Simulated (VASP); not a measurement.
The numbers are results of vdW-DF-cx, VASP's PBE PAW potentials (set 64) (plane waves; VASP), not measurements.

The input files of a VASP run:

**INCAR**
```
ALGO=Normal   # blocked Davidson
LWAVE=.False.
SYSTEM=ZrS2
LREAL=.False.
LMAXMIX=4
AGGAC=0.0
ISMEAR=0   # Gaussian
EDIFF=1E-7
LASPH=.True.
SIGMA=0.05
GGA=CX
NELM=100   # most electronic steps
PREC=Accurate
LUSE_VDW=.True.
ENCUT=520   # plane-wave cut-off (eV)
ICHARG=11   # fixed density
LCHARG=.False.
LORBIT=11   # lm-projected
```

File POSCAR:
```
ZrS2
1.0
  1.8183312207  -3.1494420810   0.0000000000
  1.8183312207   3.1494420810   0.0000000000
  0.0000000000   0.0000000000   5.8166126050
Zr S
1 2
Cart
  0.0000000000   0.0000000000   0.0000000000
  1.8183312207   1.0498161266   1.4607757567
  1.8183312207  -1.0498161266   4.3558368483
```

File KPOINTS:
```
k-points along high-symmetry lines
10
Line-mode
Reciprocal
  0.000000   0.000000   0.000000 ! GAMMA
  0.500000  -0.000000   0.000000 ! M

  0.500000  -0.000000   0.000000 ! M
  0.333333   0.333333   0.000000 ! K

  0.333333   0.333333   0.000000 ! K
  0.000000   0.000000   0.000000 ! GAMMA

  0.000000   0.000000   0.000000 ! GAMMA
  0.000000   0.000000   0.500000 ! A

  0.000000   0.000000   0.500000 ! A
  0.500000  -0.000000   0.500000 ! L

  0.500000  -0.000000   0.500000 ! L
  0.333333   0.333333   0.500000 ! H

  0.333333   0.333333   0.500000 ! H
  0.000000   0.000000   0.500000 ! A

  0.500000  -0.000000   0.500000 ! L
  0.500000  -0.000000   0.000000 ! M

  0.333333   0.333333   0.500000 ! H
  0.333333   0.333333   0.000000 ! K
```

POTCAR, in this order: Zr_sv S (PBE.64 set). Program: vasp_std. Read from the step before: CHGCAR.

The resulting files:

**OSZICAR**
```
       N       E                     dE             d eps       ncg     rms          rms(c)
DAV:   1     0.180834283810E+03    0.18083E+03   -0.12372E+04  2880   0.139E+03
DAV:   2    -0.608602887833E+01   -0.18692E+03   -0.18516E+03  3864   0.320E+02
DAV:   3    -0.155562282219E+02   -0.94702E+01   -0.93982E+01  5040   0.655E+01
DAV:   4    -0.157457404104E+02   -0.18951E+00   -0.18948E+00  3896   0.856E+00
DAV:   5    -0.157507412084E+02   -0.50008E-02   -0.50007E-02  4648   0.109E+00
DAV:   6    -0.157507946902E+02   -0.53482E-04   -0.53481E-04  3912   0.138E-01
DAV:   7    -0.157507966846E+02   -0.19944E-05   -0.19944E-05  4656   0.178E-02
DAV:   8    -0.157507967147E+02   -0.30126E-07   -0.30123E-07  3832   0.258E-03
   1 F= -.15750797E+02 E0= -.15750797E+02  d E =-.664195E-18
```

OUTCAR:
```
 val. band max:        4.9138524190   @ k =   0.0370   0.0370   0.0000

 cond. band min:       5.6425029272   @ k =   0.5000   0.0000   0.5000



 k-point     1 :       0.0000    0.0000    0.0000
  band No.  band energies     occupation
      1     -44.0581      2.00000
      2     -22.1618      2.00000
      3     -22.0006      2.00000
      4     -22.0006      2.00000
      5      -7.9322      2.00000
      6      -6.3699      2.00000
      7       0.2525      2.00000
      8       2.0537      2.00000
      9       2.0537      2.00000
     10       4.7706      2.00000
     11       4.7707      2.00000
     12       4.9086      2.00000
     13       6.3932      0.00000
     14       6.3933      0.00000
     15       7.0903      0.00000
     16       9.6865      0.00000

 k-point     2 :       0.0556    0.0000    0.0000
  band No.  band energies     occupation
      1     -44.0575      2.00000
      2     -22.1599      2.00000
      3     -22.0095      2.00000
      4     -22.0025      2.00000
      5      -7.8986      2.00000
      6      -6.3786      2.00000
      7       0.2981      2.00000
      8       2.0167      2.00000
      9       2.0740      2.00000
     10       4.5271      2.00000
     11       4.6625      2.00000
     12       4.9136      2.00000
     13       6.4427      0.00000
     14       6.5147      0.00000
     15       7.1224      0.00000
     16       9.5521      0.00000

 k-point     3 :       0.1111    0.0000    0.0000
  band No.  band energies     occupation
      1     -44.0556      2.00000
      2     -22.1544      2.00000
      3     -22.0350      2.00000
      4     -22.0079      2.00000
      5      -7.8006      2.00000
      6      -6.4035      2.00000
      7       0.4319      2.00000
      8       1.9256      2.00000
      9       2.1309      2.00000
     10       3.9589      2.00000
     11       4.4178      2.00000
     12       4.8919      2.00000
     13       6.4665      0.00000
     14       6.7945      0.00000
...
```

The density is held fixed in this step, so its total energy and stress have no physical meaning.

The compound is ZrS2 in the 1T layered structure. It was relaxed first.
